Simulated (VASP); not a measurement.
Consider the following.

```xyz
3
Lattice="1.8258 -3.1623 0.0000 1.8258 3.1623 0.0000 0.0000 0.0000 4.3530" Properties=species:S:1:pos:R:3 pbc="T T T"
Pt     1.8258    -3.1623     0.0000
Se     1.8258     1.0541     1.2409
Se     1.8258    -1.0541     3.1120
```

Level of theory: PBEsol GGA, VASP's PBE PAW potentials (set 64) (plane waves; VASP). Run with 500 eV cut-off, 10×10×7 Γ-centred mesh, first-order Methfessel-Paxton smearing of 0.10 eV, potentials Pt Se.

Without a dispersion term in the relaxation, distances and binding between the weakly bound layers, chains or molecules are unreliable, and so is what depends on them.

The ions, cell shape and volume at an external pressure of 20.0 GPa are relaxed. What does this cell relax into?

```xyz
3
Lattice="1.8328 -3.1746 0.0000 1.8328 3.1746 0.0000 0.0000 0.0000 4.2919" Properties=species:S:1:pos:R:3 pbc="T T T"
Pt     0.0000     0.0000     0.0000
Se     1.8328     1.0582     1.2348
Se     1.8328    -1.0582     3.0570
```
Space group P-3m1 (164), at a tolerance of 0.03 Å.

How do energy and volume change from the first to the last step?

The energy (σ→0) changes by +11.5 meV/atom and the volume by -0.6 %, in 7 ionic steps.

```csv
step,E(σ→0) (eV),max force (eV/Å),pressure (GPa),volume (Å³)
1,-15.4787,0.207,19.95,50.27
2,-15.4783,0.003,19.12,50.23
3,-15.4773,0.049,18.94,50.22
4,-15.3990,0.016,21.35,49.59
5,-15.4415,0.033,20.06,49.92
6,-15.4425,0.021,20.04,49.93
7,-15.4442,0.001,20.01,49.94
```

The compound is PtSe2 in the 1T layered structure. This run relaxes it under an external pressure of 20 GPa. Symmetry was kept, so distortions that lower it aren't found.
